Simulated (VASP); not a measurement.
OSZICAR of a VASP run on Cd2SrP2 (space group P-3m1):

### OSZICAR
```
       N       E                     dE             d eps       ncg     rms          rms(c)
DAV:   1     0.202436166593E+03    0.20244E+03   -0.16256E+04   632   0.104E+03
DAV:   2    -0.103297709608E+02   -0.21277E+03   -0.20972E+03   694   0.294E+02
DAV:   3    -0.216194298091E+02   -0.11290E+02   -0.11218E+02   934   0.623E+01
DAV:   4    -0.218201631037E+02   -0.20073E+00   -0.20057E+00   892   0.670E+00
DAV:   5    -0.218230316169E+02   -0.28685E-02   -0.28678E-02   872   0.714E-01    0.221E+01
DAV:   6    -0.201444635856E+02    0.16786E+01   -0.58156E+00   706   0.195E+01    0.135E+01
DAV:   7    -0.201184842488E+02    0.25979E-01   -0.15245E+00   674   0.595E+00    0.435E+00
DAV:   8    -0.200934443557E+02    0.25040E-01   -0.17984E-01   664   0.338E+00    0.930E-01
DAV:   9    -0.200924932898E+02    0.95107E-03   -0.17614E-02   768   0.120E+00    0.263E-01
DAV:  10    -0.200923315297E+02    0.16176E-03   -0.10602E-03   930   0.177E-01    0.987E-02
DAV:  11    -0.200923208080E+02    0.10722E-04   -0.14670E-04   776   0.848E-02    0.424E-02
DAV:  12    -0.200923230155E+02   -0.22075E-05   -0.13883E-05   848   0.196E-02    0.226E-02
DAV:  13    -0.200923242225E+02   -0.12069E-05   -0.31648E-06   532   0.105E-02    0.527E-03
DAV:  14    -0.200923242412E+02   -0.18698E-07   -0.40927E-07   356   0.355E-03
   1 F= -.20092324E+02 E0= -.20092324E+02  d E =-.615324E-11
```

### Question
Which electronic solver shows in the log?

### Answer
It is blocked Davidson (ALGO = Normal, or the opening steps of other solvers). The INCAR had ALGO = Normal.

### Question
Can the final energy be trusted as converged?

### Answer
As far as the electronic loop goes, yes: the last energy change is below EDIFF. Convergence with cutoff (300 eV here) and k-mesh (5×5×3) can't be judged from a single run. It stopped with EDIFF = 1E-6, NELM = 100 (LDA (Ceperley-Alder, Perdew-Zunger), plane waves, VASP's LDA PAW potentials (set 64)).

The structure comes from a computed database's Cd2SrP2 entry (P-3m1); how it stands against other phases isn't given here. The cell was not relaxed at this level.
